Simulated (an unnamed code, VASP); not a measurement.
# Cross-check of RePd (Pd-Re stack, (111) layers) between VASP and the unnamed code, part 2 of 2

Wanted: the spread between two codes on one cell, functional and k mesh. The cell is taken from a series of runs on this material, whose earlier steps may have relaxed, scaled, displaced or heated it; both programs get it as it stands.

VASP 6.6.1 and the unnamed code.

So far: The starting structure; VASP: zone-centre phonons, PBE.

## (3) the unnamed code: zone-centre phonons, PBE

Level of this step: the unnamed code beside VASP: Kohn-Sham DFT, plane waves, PBE (unnamed code).

The unnamed code runs on its PAW soft_1 files.

The same cell, functional, mesh and smearing now go to the unnamed code, which takes its cutoff from its data sets.

Input file input.yaml:

```yaml
crystal:
  lattice:
    - [2.6852105685, -2.8189e-06, 0.0]
    - [-1.342602843, 2.3254619763, 0.0]
    - [0.0, 0.0, 28.290445346]
  atoms:
    - { symbol: Pd, position: [0.0, 0.0, 0.194839217] }
    - { symbol: Re, position: [0.3333333333, 0.6666666667, 0.2733478277] }
  periodic: [true, true, false]
kpoints:
  mp_grid: { grid: [24, 24, 1] }
hamiltonian:
  xc: pbe
  pseudopotentials: { kind: paw, paw: { folder: soft_1 } }
scf:
  occupations: { method: fermi_dirac, width: 0.1 }
output:
  eigenvalues: true
phonons:
  method: dfpt
  qpoints:
    - [0, 0, 0]
    - [0.041666667, 0.0, 0.0]
    - [0.125, 0.0, 0.0]
    - [0.208333333, 0.0, 0.0]
    - [0.291666667, 0.0, 0.0]
    - [0.375, 0.0, 0.0]
    - [0.458333333, 0.0, 0.0]
```

On the command line:

```sh
dft run input.yaml --threads 4 --pin off --max-ram 12288MiB --backend cpu --events-out ev --progress --plain --runs-dir out
```

Numbers of over 12 decimals in the logs are rounded to 6 here.

Log:

```text
The run solves and reports these wavevectors of phonons.qpoints, in the list's order, at another value: [0.041666667, 0.0, 0.0] as [0.041667, 0.0, 0.0], [0.208333333, 0.0, 0.0] as [0.208333, 0.0, 0.0], [0.291666667, 0.0, 0.0] as [0.291667, 0.0, 0.0], [0.458333333, 0.0, 0.0] as [0.458333, 0.0, 0.0].
Engine: dft, aarch64-unknown-linux-gnu
Pseudopotentials: kind: paw
Pseudopotential: Pd, paw, valence charge 18, recommended cutoff 420 eV (normal), soft_1/Pd.paw
Pseudopotential: Re, paw, valence charge 15, recommended cutoff 420 eV (normal), soft_1/Re.paw
Functional definition: PBE
  parameter kappa = 0.804
  parameter beta = 0.066725
  exchange = pbe_x(kappa = kappa, mu = beta*pi^2/3)
  correlation = pbe_c(beta = beta)
Crystal: 2 atoms, lattice volume = 176.655 Å³
Basis set: ecut = 420 eV, 3509 PW (Γ), exchange–correlation on 36×36×384 points (8 copies of the dense FFT grid, shifted against one another)
Bands: 21, of which v1, the nominal top of the filled ones, is band 17 counted from 1 (16 counted from 0)
Symmetry: 6 space group operations
k-points: 61 of 576 (time reversal used)
Non-local potential: Pd, projectors of the file, l = 0: 2, l = 1: 2, l = 2: 2, l = 3: 1
Non-local potential: Re, projectors of the file, l = 0: 3, l = 1: 2, l = 2: 2, l = 3: 1
PAW form: soft (Blöchl's): semilocal exchange-correlation on the pseudo side does not see the compensation charge
PAW one-centre angular grid: Pd, 590 points (default); XC on 64 Gauss nodes
PAW one-centre angular grid: Re, 590 points (default); XC on 64 Gauss nodes
Initial density: superposition of atomic densities (neutral atoms: chi_scale 0, normalization atom)
Initial wavefunctions: pseudopotential atomic-orbital guess
Functional: x = pbe(κ = 0.804, μ = 0.219515), c = pbe(β = 0.066725)
SCF iter   1: F=—  HF=-17847.026320 eV  |F-HF|=—  |Δ(HF+E_count)|=         —  Δρ=1.45e-1  dr2=2.01e2  ethr=3.10e-3  ⟨swp⟩=14.9  Hψ=24955  notcnv=0  defer=58
automatic band count: the SCF goes on with 25 bands, as 21 were too few: they end inside the smearing window of the response
preconditioner: auto → LDOS  [metal: Δε(μ)=0.008 eV  Ē_g=8.610 eV  σ=0.100 eV  W_gap=0.02  n_scr=18 (ndim 8)  ℏωp=11.5 eV  f_vac=0.769  D(μ)=3.05/eV (n_scr^D=14)  β→1.0]
SCF iter   2: F=—  HF=-17842.862495 eV  |F-HF|=—  |Δ(HF+E_count)|=    4.16e0  Δρ=6.87e-2  dr2=9.88e0  ethr=3.10e-3  ⟨swp⟩=5.0  Hψ=5395  notcnv=0  defer=79
SCF iter   3: F=—  HF=-17840.517289 eV  |F-HF|=—  |Δ(HF+E_count)|=    2.35e0  Δρ=1.31e-2  dr2=6.03e-1  ethr=3.10e-3  ⟨swp⟩=4.8  Hψ=5231  notcnv=0  defer=105
SCF iter   4: F=—  HF=-17840.433889 eV  |F-HF|=—  |Δ(HF+E_count)|=   8.34e-2  Δρ=3.62e-3  dr2=3.33e-2  ethr=1.83e-3  ⟨swp⟩=3.4  Hψ=3849  notcnv=0  defer=101
SCF iter   5: F=—  HF=-17840.443229 eV  |F-HF|=—  |Δ(HF+E_count)|=   9.34e-3  Δρ=1.46e-3  dr2=4.02e-3  ethr=1.01e-4  ⟨swp⟩=3.3  Hψ=3319  notcnv=0  defer=101
SCF iter   6: F=—  HF=-17840.444952 eV  |F-HF|=—  |Δ(HF+E_count)|=   1.72e-3  Δρ=5.09e-4  dr2=1.05e-3  ethr=1.22e-5  ⟨swp⟩=4.0  Hψ=3757  notcnv=0  defer=101
SCF iter   7: F=—  HF=-17840.444890 eV  |F-HF|=—  |Δ(HF+E_count)|=   6.21e-5  Δρ=1.35e-4  dr2=4.76e-5  ethr=3.19e-6  ⟨swp⟩=3.0  Hψ=2789  notcnv=0  defer=101
SCF iter   8: F=—  HF=-17840.444901 eV  |F-HF|=—  |Δ(HF+E_count)|=   1.15e-5  Δρ=3.52e-5  dr2=3.10e-6  ethr=1.44e-7  ⟨swp⟩=3.8  Hψ=3170  notcnv=0  defer=100
SCF iter   9: F=—  HF=-17840.444905 eV  |F-HF|=—  |Δ(HF+E_count)|=   3.15e-6  Δρ=9.12e-6  dr2=1.82e-7  ethr=9.40e-9  ⟨swp⟩=4.0  Hψ=3281  notcnv=0  defer=100
SCF iter  10: F=—  HF=-17840.444905 eV  |F-HF|=—  |Δ(HF+E_count)|=   5.14e-7  Δρ=2.81e-6  dr2=1.57e-8  ethr=5.50e-10  ⟨swp⟩=3.7  Hψ=3147  notcnv=0  defer=100
SCF iter  11: F=—  HF=-17840.444905 eV  |F-HF|=—  |Δ(HF+E_count)|=   1.61e-7  Δρ=7.67e-7  dr2=7.27e-10  ethr=4.75e-11  ⟨swp⟩=3.6  Hψ=3097  notcnv=0  defer=100
SCF iter  12: F=—  HF=-17840.444905 eV  |F-HF|=—  |Δ(HF+E_count)|=   1.58e-8  Δρ=1.61e-7  dr2=7.81e-11  ethr=2.20e-12  ⟨swp⟩=4.1  Hψ=3441  notcnv=0  defer=100
SCF iter  13: F=-17840.444905 eV  HF=-17840.444905 eV  |F-HF|=3.20e-10  |Δ(HF+E_count)|=   2.30e-9  Δρ=3.15e-8  dr2=2.15e-12  ethr=1.00e-12  ⟨swp⟩=27.0  Hψ=15337  notcnv=0
SCF 1 converged in 13 iterations: F = -17840.444905 eV  dr2 = 2.15e-12
  greatest PAW one-centre occupation: 1.000 electrons in one spin orbital (limit 2), on the Re atom at site 1 (counted from 0), in its partial waves of l = 0
NSCF: frozen V_eff on 61 k-points
NSCF: frozen V_eff on 290 k-points
DFPT response loops at q = (0, 0, 0) (fractional): preconditioner auto → none (partly filled bands, converged f_vac=0.768); β = 0.50; Broyden in place of MSR1
NSCF: frozen V_eff on 1152 k-points
DFPT response loops at q = (0.041667, 0, 0) (fractional): mixed as the last ones told, above
NSCF: frozen V_eff on 1152 k-points
DFPT response loops at q = (0.125, 0, 0) (fractional): mixed as the last ones told, above
NSCF: frozen V_eff on 1152 k-points
DFPT response loops at q = (0.208333, 0, 0) (fractional): mixed as the last ones told, above
NSCF: frozen V_eff on 1152 k-points
DFPT response loops at q = (0.291667, 0, 0) (fractional): mixed as the last ones told, above
NSCF: frozen V_eff on 1152 k-points
DFPT response loops at q = (0.375, 0, 0) (fractional): mixed as the last ones told, above
NSCF: frozen V_eff on 1152 k-points
DFPT response loops at q = (0.458333, 0, 0) (fractional): mixed as the last ones told, above
SCF converged after 13 iterations
Free energy (F): -17840.444905 eV
Harris-Foulkes:  -17840.444905 eV  (|F-HF|=3.20e-10)
Internal energy: -17840.377404 eV  (E = F + TS)
E sigma→0 (E₀):  -17840.411155 eV
Entropy (-TS):   -0.067501 eV (-33.751 meV/atom)
Fermi energy:    -4.910917 eV
--- Per-component energies (eV) ---
  E_band       = -1099.025348
  E_kinetic    = 968.802246
  E_local      = -92819.400565  (includes V_loc(G=0)·N_el)
  E_nonlocal   = 451.866961
  E_hartree    = 45670.295413
  E_xc         = -492.885620
  E_vxc        = -462.311858  (∫ρ·V_xc dr)
  E_paw        = -12515.695497  (= ΣΔE_a)
  E_vpaw       = -578.573316  (= ΣTr[D̂ρ^β])
  E_aug_tail   = 0.000279  (compensation charges beyond the density's cutoff)
  E_ewald      = 40896.639377
  E_smearing   = -0.067501  (= −TS)
  E_closure    = -0.000000  (closes the sum)
  Σ components = -17840.444905   (vs F -17840.444905, Δ=0.00e0)
--- Band table (eV; the first three rows and the last of 61) ---
  k-point 0: bands = [... 13 lower, -6.9241, -6.9241, -6.3677, -5.7814, -5.7814, -4.4562, -2.7512, -2.7512, ... 4 higher]
  k-point 1: bands = [... 13 lower, -7.0548, -6.9038, -6.3186, -5.8156, -5.7460, -4.5216, -2.7671, -2.6201, ... 4 higher]
  k-point 2: bands = [... 13 lower, -7.3267, -6.8589, -6.3275, -5.8780, -5.6238, -4.6213, -2.8134, -2.2954 (-2.2954°), ... 4 higher]
  k-point 60: bands = [... 13 lower, -6.8544, -6.8031, -5.5628, -5.2577, -3.8009, 2.0110, 2.8221, 3.0994, ... 4 higher]
  ° read free of the cell's end (the report's vacuum.weakly_bound_levels)
--- Phonons (Γ-DFPT): 4 representative perturbations + reference (Σ response iterations 22) ---
  ASR residual: 2.322e-3 → 0.000e0 eV/Å²; symmetrization residual: 6.058e-6 eV/Å²
  ASR residual per site (eV/Å²): 4.68e-4 2.32e-3
  Γ frequencies (cm⁻¹): 0.00 0.00 0.00 83.04 83.04 179.68
  non-analytic LO–TO correction: not included (Born effective charges unavailable; polar crystals: no LO–TO splitting at Γ)
--- Phonons (arbitrary-q DFPT): 7 explicit q-points ---
  q = [0, 0, 0] (of the zone-centre solve; hermiticity 1.51e-6, symmetrization 3.74e-7): -0.00 0.00 0.00 83.04 83.04 179.68
  q = [0.041667, 0, 0] (4 solved perturbations in 1752 linear systems a pass and spin channel, the states on 576 of 576 k-point pairs; hermiticity 1.09e-6, symmetrization 2.57e-9): 3.44 16.49 31.01 84.64 88.45 179.11
  q = [0.125, 0, 0] (4 solved perturbations in 1752 linear systems a pass and spin channel, the states on 576 of 576 k-point pairs; hermiticity 4.13e-6, symmetrization 4.33e-9): 22.21 45.32 84.74 94.76 119.03 176.25
  q = [0.208333, 0, 0] (4 solved perturbations in 1752 linear systems a pass and spin channel, the states on 576 of 576 k-point pairs; hermiticity 4.43e-6, symmetrization 3.87e-10): 42.72 65.34 110.05 116.17 153.16 179.08
  q = [0.291667, 0, 0] (4 solved perturbations in 1752 linear systems a pass and spin channel, the states on 576 of 576 k-point pairs; hermiticity 1.72e-6, symmetrization 5.56e-9): 62.50 77.29 125.70 125.78 166.17 203.61
  q = [0.375, 0, 0] (4 solved perturbations in 1752 linear systems a pass and spin channel, the states on 576 of 576 k-point pairs; hermiticity 3.62e-6, symmetrization 1.36e-9): 62.55 75.58 135.54 139.07 172.56 230.35
  q = [0.458333, 0, 0] (4 solved perturbations in 1752 linear systems a pass and spin channel, the states on 576 of 576 k-point pairs; hermiticity 2.22e-6, symmetrization 3.85e-9): -43.78 81.54 140.22 147.40 180.12 245.54
  sum rule: each row above includes the acoustic sum rule's correction from the zone centre's row sums; it moved no ω² by more than (1.84 cm⁻¹)²
```

Wall time 18 min (4 threads of Arm Neoverse V2, shared host); peak memory 4.1 GiB.

Reading the cycles: dr2 is the Hartree energy of the density residual (eV), the measure of convergence; HF is the Harris–Foulkes estimate of the energy, which meets the free energy F at convergence.

## (4) Comparison

Known differences besides the potentials themselves: the unnamed code cuts the interaction across the vacuum, VASP repeats the sheet without a dipole correction; the data sets hold 33 valence electrons in the unnamed code (on its PAW soft_1 files) and 17 in VASP; the cutoff is 420 eV in the unnamed code and 600 eV in VASP. Total energies have different zeros and are not compared.

Both answers:

| quantity | unnamed code | VASP | difference |
| --- | --- | --- | --- |
| optical mode 1 to 2 (cm⁻¹) | 83.0 | 82.9 | +0.20 % |
| optical mode 3 (cm⁻¹) | 179.7 | 178.9 | +0.42 % |

Modes are paired by rising frequency, not by their patterns, so a pair may set unlike modes beside each other; they are those without the splitting of longitudinal modes. Where the cell holds vacuum, a pressure given here is an average over it and none of the material.

## (5) Outcome

```json
{
 "r.m.s. difference of the optical zone-centre modes, each program's sorted by frequency (zone-centre phonons, PBE)": "0.45 cm⁻¹"
}
```

What this shows: The r.m.s. difference of the optical zone-centre modes, each program's sorted by frequency is 0.45 cm⁻¹ (zone-centre phonons, PBE). The data sets hold unlike numbers of valence electrons (33 in the unnamed code and 17 in VASP), so part of the differences may come from the potentials. Such differences can come from data sets, numerical settings and the points named under the comparisons, not from the functional's error against experiment.

[Lines on the potential files, build, host, timing and source positions are cut from VASP's logs without a mark.]

[Logs are printed without paths, hosts, clocks, repeated set-up lines and the standing remarks that a program may print on its own settings, such as how far it seeks lower states.]

[Hosts, paths, dates, database ids (printed as entryN), source tags and the programs' standing remarks are cut or masked in the printed files.]

[VASP runs that did not converge can be left out without a line of their own.]
